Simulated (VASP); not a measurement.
Write the native input for VASP 6.6.1 that does the following.

- Task: single point
- Functional: r2SCAN
- Potentials or basis: VASP PAW PBE potentials, release 64 (Pb_d, O, Zr_sv, Ce, Sb)
- Cutoff: 520 eV
- k mesh: 4 × 4 × 3, shifted
- Occupations: fermi-dirac, width 0.1 eV
- Spin: no spin polarisation
- Dipole correction: no
- Further INCAR settings: ALGO = Normal; EDIFF = 1e-07; NBANDS = 40

The system is CeZrSbPbO3 (an interface model).

```
CELL_PARAMETERS angstrom
4.26682 0.02710 0.02241
0.02720 4.29444 0.05690
0.04134 0.10458 7.79635
ATOMIC_POSITIONS crystal
Pb 0.10082 0.92765 0.34497
O 0.58952 0.41113 0.35841
O 0.58314 0.88978 0.11005
O 0.09266 0.41531 0.11811
Zr 0.58815 0.40349 0.11869
Ce 0.98349 0.85389 0.73738
Sb 0.48649 0.35278 0.73265
```

The cell was built by a generator and needn't be a form met in nature.

One way to write it, as run:

POSCAR

```
CeZrSbPbO3
1.0
    4.2668230000      0.0270950000      0.0224070000
    0.0272000000      4.2944420000      0.0568990000
    0.0413440000      0.1045820000      7.7963490000
Pb O Zr Ce Sb
1 3 1 1 1
Direct
    0.1008220000      0.9276530000      0.3449730000
    0.5895240000      0.4111330000      0.3584110000
    0.5831400000      0.8897790000      0.1100470000
    0.0926560000      0.4153110000      0.1181080000
    0.5881460000      0.4034950000      0.1186910000
    0.9834900000      0.8538910000      0.7373780000
    0.4864930000      0.3527810000      0.7326530000
```

INCAR.step1

```
SYSTEM = CeZrSbPbO3
ALGO = Normal
EDIFF = 1E-4
ENCUT = 520
GGA = PE
ISMEAR = -1
LASPH = .True.
LCHARG = .False.
LREAL = .False.
LWAVE = .True.
NBANDS = 40
NELM = 100
PREC = Accurate
SIGMA = 0.1
```

INCAR.step2

```
SYSTEM = CeZrSbPbO3
ALGO = Normal
EDIFF = 1E-7
ENCUT = 520
ISIF = 2
ISMEAR = -1
ISTART = 1
LASPH = .True.
LCHARG = .True.
LELF = .True.
LMIXTAU = .True.
LREAL = .False.
LVHAR = .True.
LWAVE = .False.
METAGGA = R2SCAN
NBANDS = 40
NELM = 100
PREC = Accurate
SIGMA = 0.1
```

KPOINTS

```
Automatic mesh
0
Gamma
  4 4 3
  0.5 0 0.5
```

Potentials or basis: VASP PAW PBE potentials, release 64 (Pb_d, O, Zr_sv, Ce, Sb).

The run is started by

```bash
$ cat potpaw_PBE.64/Pb_d/POTCAR potpaw_PBE.64/O/POTCAR potpaw_PBE.64/Zr_sv/POTCAR potpaw_PBE.64/Ce/POTCAR potpaw_PBE.64/Sb/POTCAR > POTCAR
$ cp INCAR.step1 INCAR
$ mpirun -np 1 vasp_std > vasp.out
$ cp INCAR.step2 INCAR
$ mpirun -np 1 vasp_std > vasp.out
```

It gave:

* Pressure: 0.7 GPa
* Largest force: 2.298 eV/Å
* Band gap on the k mesh: none (metal or under the smearing width)

Caveat: the k mesh is coarse (spacing up to 0.37 Å⁻¹), so the values aren't converged; the PAW data sets were made with another functional, which shifts forces and pressure a little; an odd number of electrons without spin polarisation forces a metal; a magnetic or distorted state may lie lower; the run has no spin polarisation; without U or exact exchange the f levels are misplaced, which can close gaps and shift moments and volumes.

Wall time 8.2 min on 1 thread of Intel(R) Xeon(R) 6975P-C (Granite Rapids), on a shared host, peak memory 0.38 GiB.
